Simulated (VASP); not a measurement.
Data:

```
Mg27S26
1.0
    0.00000     8.53792     8.53792
    8.53792     0.00000     8.53792
    8.53792     8.53792     0.00000
Mg S
27 26
Direct
  0.00000   0.00000   0.00000
  0.00000   0.00000   0.33333
  0.00000   0.00000   0.66667
  0.00000   0.33333   0.00000
  0.00000   0.33333   0.33333
  0.00000   0.33333   0.66667
  0.00000   0.66667   0.00000
  0.00000   0.66667   0.33333
  0.99884   0.66778   0.66227
  0.33333   0.00000   0.00000
  0.33333   0.00000   0.33333
  0.33333   0.00000   0.66667
  0.33333   0.33333   0.00000
  0.33333   0.33333   0.33333
  0.33158   0.33746   0.66502
  0.33333   0.66667   0.00000
  0.33438   0.66539   0.33662
  0.33368   0.66742   0.66358
  0.66667   0.00000   0.00000
  0.66667   0.00000   0.33333
  0.66667   0.00000   0.66667
  0.66667   0.33333   0.00000
  0.66667   0.33333   0.33333
  0.66667   0.33333   0.66667
  0.66667   0.66667   0.00000
  0.66667   0.66667   0.33333
  0.66667   0.66667   0.66667
  0.25000   0.25000   0.25000
  0.25000   0.25000   0.58333
  0.25000   0.25000   0.91667
  0.25000   0.58333   0.25000
  0.25000   0.58333   0.91667
  0.25000   0.91667   0.25000
  0.25000   0.91667   0.58333
  0.25000   0.91667   0.91667
  0.58333   0.25000   0.25000
  0.58333   0.25000   0.58333
  0.58333   0.25000   0.91667
  0.58333   0.58333   0.25000
  0.58333   0.58333   0.58333
  0.58333   0.58333   0.91667
  0.58333   0.91667   0.25000
  0.58333   0.91667   0.58333
  0.58333   0.91667   0.91667
  0.91667   0.25000   0.25000
  0.91667   0.25000   0.58333
  0.91667   0.25000   0.91667
  0.91667   0.58333   0.25000
  0.91667   0.58333   0.58333
  0.91667   0.58333   0.91667
  0.91667   0.91667   0.25000
  0.91667   0.91667   0.58333
  0.91667   0.91667   0.91667
```
Cell charge +1.

All values below come from PBE GGA, VASP's PBE PAW potentials (set 64) (plane waves; VASP). Settings: PREC = Normal, LREAL = Auto, ISYM = 0, NELECT = 209.0, EDIFF = 1E-5, 400 eV cut-off, 1×1×1 Γ-centred mesh, Gaussian smearing of 0.050 eV, potentials Mg S. The cell's moment is fixed (NUPDOWN = 1).

The cell is charged, with a uniform compensating background. The supercell is sampled at Γ alone, which is coarse: total energies, pressure and levels can be off, energies of defects by several tenths of an eV. The run has a spin-polarised start.

Question: The ions are relaxed. Which structure does the run end with?

Answer: 
```
Mg27S26
1.0
    0.00000     8.53792     8.53792
    8.53792     0.00000     8.53792
    8.53792     8.53792     0.00000
Mg S
27 26
Direct
  0.99961   0.00014   0.00010
  0.99862   0.00128   0.33152
  0.99848   0.00101   0.66859
  0.99853   0.33202   0.00086
  0.00009   0.33328   0.33325
  0.99842   0.33172   0.66859
  0.99872   0.66860   0.00050
  0.99868   0.66853   0.33136
  0.97961   0.67363   0.67269
  0.33340   0.00003   0.99983
  0.33524   0.00139   0.33162
  0.33337   0.00016   0.66674
  0.33521   0.33202   0.00088
  0.33522   0.33192   0.33179
  0.33937   0.31478   0.67291
  0.33341   0.66675   0.00001
  0.34007   0.67291   0.31436
  0.33973   0.67333   0.67291
  0.66681   0.00017   0.00010
  0.66677   0.00017   0.33296
  0.66614   0.00032   0.66677
  0.66678   0.33293   0.00014
  0.66786   0.33176   0.33181
  0.66768   0.33181   0.66861
  0.66664   0.66674   0.99987
  0.66821   0.66855   0.33155
  0.66616   0.66676   0.66675
  0.25006   0.25014   0.24985
  0.24870   0.25184   0.58210
  0.24878   0.25172   0.91733
  0.24900   0.58223   0.25165
  0.24892   0.58228   0.91726
  0.24893   0.91742   0.25157
  0.24878   0.91773   0.58199
  0.24989   0.91674   0.91669
  0.58351   0.24982   0.24984
  0.58382   0.25192   0.58212
  0.58350   0.24982   0.91684
  0.58442   0.58206   0.25150
  0.58398   0.58211   0.58195
  0.58335   0.58324   0.91669
  0.58356   0.91689   0.24978
  0.58330   0.91676   0.58324
  0.58335   0.91675   0.91669
  0.91673   0.25007   0.24982
  0.91659   0.24992   0.58332
  0.91648   0.24980   0.91685
  0.91699   0.58331   0.24951
  0.91785   0.58213   0.58180
  0.91829   0.58233   0.91695
  0.91649   0.91688   0.24977
  0.91789   0.91790   0.58189
  0.91649   0.91687   0.91680
```
Cell charge +1. The cell ends with 1.00 μB, on the first 30 sites 0.00 0.00 0.00 0.00 0.00 0.00 0.00 0.00 0.02 0.00 0.00 0.00 0.00 0.00 0.02 0.00 0.02 0.02 0.00 0.00 0.00 0.00 0.00 0.00 0.00 0.00 0.00 0.00 0.01 0.01 μB.

Question: How much energy does the relaxation gain?

Answer: The energy (σ→0) changes by -7.1 meV/atom, in 9 ionic steps.

The cell is a supercell with a defect, built from a database entry that may be metastable or hypothetical: vac_S, charge +1.
